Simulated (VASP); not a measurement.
Input for VASP

File POSCAR:
```
PbTe
1
    0.0000000000     3.2946000000     3.2946000000
    3.2946000000     0.0000000000     3.2946000000
    3.2946000000     3.2946000000     0.0000000000
Te Pb
1 1
Direct
  0.5000000000   0.5000000000   0.5000000000
  0.0000000000   0.0000000000   0.0000000000
```

**INCAR**
```
SYSTEM = PbTe
PREC = Accurate
ENCUT = 400
EDIFF = 1E-6
NELM = 100
ALGO = Normal
LREAL = .FALSE.
LASPH = .TRUE.
ISMEAR = 0
SIGMA = 0.05
GGA = PE
LMAXMIX = 4
LWAVE = .FALSE.
LCHARG = .FALSE.
ISIF = 2
IBRION = 0
NSW = 3
TEBEG = 300
```

KPOINTS:
```
Automatic mesh
0
Gamma
5 5 5
0 0 0
```

POTCAR, in this order: Te Pb_d (PBE.64 set). Program: vasp_std.

VASP stops on this input before the first electronic step. What is wrong in the input, and how is it fixed?

The cause: molecular dynamics (IBRION = 0) was asked for without POTIM. VASP stops with an error: Fatal error! IBRION=0, but no entry for POTIM on file INCAR. MUST be specified! ----> I REFUSE TO CONTINUE WITH THIS SICK JOB ... BYE!!! <---- To mend it, set POTIM to the time step in fs (1 to 2 fs suits most solids). The plain static run on this cell (PBE GGA, plane waves, VASP's PBE PAW potentials (set 64)) converges, and its OSZICAR ends with
```
   1 F= -.75237058E+01 E0= -.75237058E+01  d E =-.112203E-10
```

The compound is PbTe in the rock salt structure. The cell was not relaxed at this level.
